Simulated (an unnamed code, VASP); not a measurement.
# Si181AsC10 (crystal/amorphous interface of Si with 5 % C on Si sites, (110)): VASP beside the unnamed code, part 2 of 2

One calculation is typed for both programs; each brings its own data sets. How far apart do they land? Of the first pair: The structure shown is the start of the unnamed-code relaxation below; VASP solves that cell, so the two are compared at the walk's first step.

VASP 6.6.1 and the unnamed code.

So far. Step 3 (VASP: single point, PBE, start cell, pair 1): The run ends at a pressure of -1.38 GPa, with forces up to 1.2 eV/Å.

## Step 4: Differences

Known differences besides the potentials themselves: the data sets hold 779 valence electrons in the unnamed code (on its default PAW (the set named soft_2) files) and 769 in VASP; the cutoff is 420 eV in the unnamed code and 520 eV in VASP (PREC = Accurate, projectors in real space). Total energies have different zeros and are not compared.

Forces on 7 of the 192 atoms, those with the largest forces and the largest differences (eV/Å; atoms numbered as in POSCAR):

```csv
atom,"unnamed code x, y, z","VASP x, y, z"
Si13,"0.674, -0.672, 0.276","0.685, -0.692, 0.277"
Si22,"-0.425, -0.030, -0.625","-0.438, -0.033, -0.648"
Si25,"0.475, 0.556, -0.051","0.492, 0.577, -0.051"
Si65,"-0.032, -0.237, 0.184","-0.040, -0.232, 0.188"
Si75,"-0.169, 0.099, -0.232","-0.158, 0.102, -0.240"
C186,"-0.351, 0.230, 1.017","-0.423, 0.257, 1.122"
As192,"0.371, 0.094, -0.656","0.427, 0.062, -0.743"
```

The forces differ by 8.0 meV/Å r.m.s., which is 8.4 % of the r.m.s. force of 0.095 eV/Å (both taken over all components).

## Step 5: unnamed code: relaxation, PBE

This run makes the geometry at which the two programs are then compared.

The structure compared here is the end of the unnamed-code relaxation.

This is the run of step 2 again, met here at its other cell.

## Step 6: VASP: single point, PBE, relaxed atoms in a fixed cell, pair 2

The same cell, functional, mesh and smearing now go to VASP, with its own data sets.

INCAR

```
SYSTEM = Si181AsC10
PREC = Accurate
ENCUT = 520
EDIFF = 1E-06
NELM = 120
ISMEAR = 0
SIGMA = 0.025
LREAL = Auto
ALGO = Normal
GGA = PE
NBANDS = 518
LORBIT = 11
LWAVE = .FALSE.
LCHARG = .FALSE.
ISIF = 2
LASPH = .TRUE.
GGA_COMPAT = .FALSE.
```

POSCAR

```
Si181AsC10
1.0
   10.8640000000      0.0000000000      0.0000000000
    0.0000000000     15.3640200000      0.0000000000
    0.0000000000      0.0000000000     23.2973800000
Si C As
181 10 1
Direct
    0.2530200000      0.1928400000      0.0510300000
    0.3744500000      0.1971000000      0.1345600000
    0.5139700000      0.5658100000      0.1273300000
    0.6190200000      0.5716600000      0.2168100000
[... 4 atom lines left out ...]
    0.2445700000      0.4463300000      0.2165900000
    0.3451800000      0.4511800000      0.3063500000
    0.4848000000      0.3278000000      0.2984800000
[... 1 atom line left out ...]
    0.4791900000      0.5740900000      0.2972900000
[... 1 atom line left out ...]
    0.3742500000      0.4450400000      0.1327900000
    0.2355500000      0.6888400000      0.0539200000
    0.3787800000      0.6911200000      0.1320900000
[... 2 atom lines left out ...]
    0.4992800000      0.8199700000      0.1358300000
    0.6244600000      0.8251400000      0.2205500000
    0.2447200000      0.6986900000      0.2120000000
    0.2479500000      0.9463700000      0.2197800000
    0.3615400000      0.9564500000      0.3077100000
    0.4997400000      0.8356800000      0.3050800000
[... 1 atom line left out ...]
    0.4931500000      0.0782300000      0.2998800000
[... 2 atom lines left out ...]
    0.3776000000      0.9467300000      0.1377000000
[... 2 atom lines left out ...]
    0.9946000000      0.5690900000      0.1367700000
    0.1239000000      0.5725900000      0.2188100000
[... 7 atom lines left out ...]
    0.0090600000      0.5711400000      0.3052400000
[... 7 atom lines left out ...]
    0.9883700000      0.8181100000      0.1331200000
    0.1167400000      0.8224400000      0.2163200000
    0.7456100000      0.6964300000      0.2216400000
    0.8734900000      0.6940200000      0.3039000000
    0.7537400000      0.9496400000      0.2203900000
[... 1 atom line left out ...]
    0.0013500000      0.8223700000      0.3041900000
[... 8 atom lines left out ...]
    0.3082600000      0.6520800000      0.4225500000
[... 9 atom lines left out ...]
    0.5941700000      0.5762200000      0.3812300000
    0.3500000000      0.4703800000      0.4359600000
[... 15 atom lines left out ...]
    0.6049500000      0.8593600000      0.4862000000
[... 2 atom lines left out ...]
    0.2164300000      0.9637700000      0.3878400000
[... 6 atom lines left out ...]
    0.6322000000      0.8287100000      0.3864900000
[... 23 atom lines left out ...]
    0.0573200000      0.7640400000      0.4727400000
[... 2 atom lines left out ...]
    0.2732100000      0.9918800000      0.4835800000
[... 4 atom lines left out ...]
    0.1308100000      0.5485800000      0.3909100000
    0.7320900000      0.4500900000      0.3689400000
[... 16 atom lines left out ...]
    0.7411800000      0.6948400000      0.3850500000
[... 3 atom lines left out ...]
    0.2420600000      0.6951000000      0.5174900000
[... 3 atom lines left out ...]
    0.2609400000      0.5363300000      0.5258600000
[... 1 atom line left out ...]
    0.1474100000      0.8135200000      0.3816000000
[... 2 atom lines left out ...]
    0.7501600000      0.9593300000      0.3818100000
[... 18 atom lines left out ...]
    0.2311900000      0.4464700000      0.3717100000
[... 1 atom line left out ...]
    0.2746800000      0.7351100000      0.3683900000
[... 3 atom lines left out ...]
    0.4389000000      0.5722600000      0.4181300000
[... 1 atom line left out ...]
    0.3646400000      0.7123100000      0.2991200000
```

KPOINTS

```
Automatic mesh
0
Gamma
1 1 1
0 0 0
```

Potentials, in the order of the species: Si, C and As (PBE family, release 64).

The run is started by

```
$ export OMP_NUM_THREADS=3
$ mpirun -np 1 vasp_gam
```

Numbers of over 12 decimals in the logs are rounded to 6 here.

What it wrote:

```text
[... set-up lines as in an earlier step ...]
 entering main loop
       N       E                     dE             d eps       ncg     rms          rms(c)
DAV:   1     0.385302303305E+04    0.38530E+04   -0.33663E+05  1036   0.131E+03
DAV:   2    -0.554986047136E+03   -0.44080E+04   -0.41342E+04  1290   0.220E+02
DAV:   3    -0.105595167960E+04   -0.50097E+03   -0.48785E+03  1296   0.659E+01
DAV:   4    -0.107577179389E+04   -0.19820E+02   -0.19644E+02  1272   0.152E+01
[...]
DAV:  22    -0.103793569336E+04   -0.96812E-05   -0.10507E-04  1184   0.107E-02    0.951E-03
DAV:  23    -0.103793569543E+04   -0.20659E-05   -0.92248E-06  1288   0.370E-03    0.863E-03
DAV:  24    -0.103793569484E+04    0.59472E-06   -0.49779E-06  1144   0.321E-03
   1 F= -.10379357E+04 E0= -.10379285E+04  d E =-.143181E-01
```

Hardware: 1 × NVIDIA H100 80GB HBM3 (shared with other runs) with 1 MPI rank × 3 threads of AMD EPYC 7R13 (Zen 3), shared host.

OUTCAR, selected parts (step 6):

```text
  FREE ENERGIE OF THE ION-ELECTRON SYSTEM (eV)
  ---------------------------------------------------
  free  energy   TOTEN  =     -1037.9356948357 eV

  energy  without entropy=    -1037.9213767002  energy(sigma->0) =    -1037.92853577
```

The run ends at a pressure of -1.40 GPa, with forces up to 0.12 eV/Å.

## Step 7: Comparison

What differs besides the data sets and the points named for the pairs above, as far as they apply: the data sets hold 779 valence electrons in the unnamed code (on its default PAW (the set named soft_2) files) and 769 in VASP. Total energies have different zeros and are not compared.

The largest component of a force difference here is 64 meV/Å.

## Step 8: Summary of results

* r.m.s. force difference (single point, PBE, start cell, pair 1): 8.0 meV/Å
* r.m.s. force difference (single point, PBE, relaxed atoms in a fixed cell, pair 2): 5.6 meV/Å

**Reading.** The r.m.s. force difference is 8.0 meV/Å (single point, PBE, start cell, pair 1), within the 12 meV/Å picked in this series as the mark of a large difference. The data sets hold unlike numbers of valence electrons (779 in the unnamed code and 769 in VASP), so part of the differences may come from the potentials. Such differences can come from data sets, numerical settings and the points named under the comparisons, not from the functional's error against experiment.

[Lines on the potential files, build, host, timing and source positions are cut from VASP's logs without a mark.]

[Logs are printed without paths, hosts, clocks, repeated set-up lines and the standing remarks that a program may print on its own settings, such as how far it seeks lower states.]

[Hosts, paths, dates, database ids (printed as entryN), source tags and the programs' standing remarks are cut or masked in the printed files.]

[VASP runs that did not converge can be left out without a line of their own.]
